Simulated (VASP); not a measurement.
Calculation: PBEsol GGA, VASP's PBE PAW potentials (set 64) (plane waves; VASP).

A VASP calculation is set up with these files.

### INCAR
```
SYSTEM = HgBr
PREC = Accurate
ENCUT = 400
EDIFF = 1E-7
NELM = 100
ALGO = Normal
LREAL = .FALSE.
LASPH = .TRUE.
ISMEAR = 0
SIGMA = 0.05
GGA = PS
LMAXMIX = 6
LWAVE = .FALSE.
LCHARG = .FALSE.
LORBIT = 11
ICHARG = 11
```

File KPOINTS:
```
k-points along high-symmetry lines
10
Line-mode
Reciprocal
  0.000000   0.000000   0.000000 ! GAMMA
  0.000000   0.000000   0.500000 ! X

  0.000000   0.000000   0.500000 ! X
  0.250000   0.250000   0.250000 ! P

  0.250000   0.250000   0.250000 ! P
  0.000000   0.500000   0.000000 ! N

  0.000000   0.500000   0.000000 ! N
  0.000000   0.000000   0.000000 ! GAMMA

  0.000000   0.000000   0.000000 ! GAMMA
  0.500000   0.500000  -0.500000 ! M

  0.500000   0.500000  -0.500000 ! M
  0.294152   0.705848  -0.294152 ! S

 -0.294152   0.294152   0.294152 ! S_0
  0.000000   0.000000   0.000000 ! GAMMA

  0.000000   0.000000   0.500000 ! X
 -0.088305   0.088305   0.500000 ! R

  0.500000   0.500000  -0.088305 ! G
  0.500000   0.500000  -0.500000 ! M
```

POSCAR:
```
HgBr
1
   -2.3003993501     2.3003993501     5.6137898026
    2.3003993501    -2.3003993501     5.6137898026
    2.3003993501     2.3003993501    -5.6137898026
Hg Br
2 2
Direct
  0.8845362514   0.8845362514   0.0000000000
  0.1154637486   0.1154637486   0.0000000000
  0.6551010295   0.6551010295   0.0000000000
  0.3448989705   0.3448989705   0.0000000000
```

POTCAR, in this order: Hg Br (PBE.64 set). Program: vasp_std. Read from the step before: CHGCAR.

What VASP printed:

**OSZICAR**
```
       N       E                     dE             d eps       ncg     rms          rms(c)
DAV:   1     0.236655077659E+03    0.23666E+03   -0.15725E+04  4140   0.120E+03
DAV:   2     0.541997808079E+01   -0.23124E+03   -0.22721E+03  4805   0.308E+02
DAV:   3    -0.722732443137E+01   -0.12647E+02   -0.12591E+02  4875   0.714E+01
DAV:   4    -0.732197165556E+01   -0.94647E-01   -0.94619E-01  4651   0.636E+00
DAV:   5    -0.732267508004E+01   -0.70342E-03   -0.70335E-03  5064   0.523E-01
DAV:   6    -0.732268537005E+01   -0.10290E-04   -0.10290E-04  4798   0.573E-02
DAV:   7    -0.732268559707E+01   -0.22703E-06   -0.22705E-06  5106   0.728E-03
DAV:   8    -0.732268560318E+01   -0.61050E-08   -0.60919E-08  3629   0.102E-03
   1 F= -.73226856E+01 E0= -.73226856E+01  d E =-.226600E-15
```

OUTCAR:
```
 val. band max:        0.2348051495   @ k =  -0.1961   0.1961   0.1961

 cond. band min:       1.9947953637   @ k =   0.3333   0.3333  -0.3333



 k-point     1 :       0.0000    0.0000    0.0000
  band No.  band energies     occupation
      1     -14.0766      2.00000
      2     -13.4785      2.00000
      3      -6.8256      2.00000
      4      -5.6650      2.00000
      5      -5.6650      2.00000
      6      -5.0906      2.00000
      7      -5.0686      2.00000
      8      -4.9403      2.00000
      9      -4.8746      2.00000
     10      -4.8746      2.00000
     11      -4.8365      2.00000
     12      -4.5425      2.00000
     13      -2.9165      2.00000
     14      -2.7471      2.00000
     15      -2.7040      2.00000
     16      -1.5637      2.00000
     17      -1.5637      2.00000
     18      -1.0820      2.00000
     19      -1.0820      2.00000
     20       3.1601      0.00000
     21       6.0749      0.00000
     22       6.0749      0.00000
     23       6.9321      0.00000

 k-point     2 :       0.0000    0.0000    0.0556
  band No.  band energies     occupation
      1     -14.0674      2.00000
      2     -13.4816      2.00000
      3      -6.8243      2.00000
      4      -5.6732      2.00000
      5      -5.6660      2.00000
      6      -5.0874      2.00000
      7      -5.0783      2.00000
      8      -4.9482      2.00000
      9      -4.9081      2.00000
     10      -4.8676      2.00000
     11      -4.8065      2.00000
     12      -4.5519      2.00000
     13      -3.0066      2.00000
     14      -2.7718      2.00000
     15      -2.7453      2.00000
     16      -1.5833      2.00000
     17      -1.4239      2.00000
     18      -1.0929      2.00000
     19      -0.9163      2.00000
     20       3.1795      0.00000
     21       5.6449      0.00000
     22       5.9434      0.00000
     23       7.1585      0.00000

 k-point     3 :       0.0000    0.0000    0.1111
  band No.  band energies     occupation
...
```

The density is held fixed in this step, so its total energy and stress have no physical meaning. Without a dispersion term in the relaxation, distances and binding between the weakly bound layers, chains or molecules are unreliable, and so is what depends on them. Unless said otherwise, spin-orbit coupling is left out, though it shifts the bands of the heavy elements here.

The structure comes from a computed database's HgBr entry (I4/mmm); how it stands against other phases isn't given here. It was relaxed first, which changed the volume by -6 %.
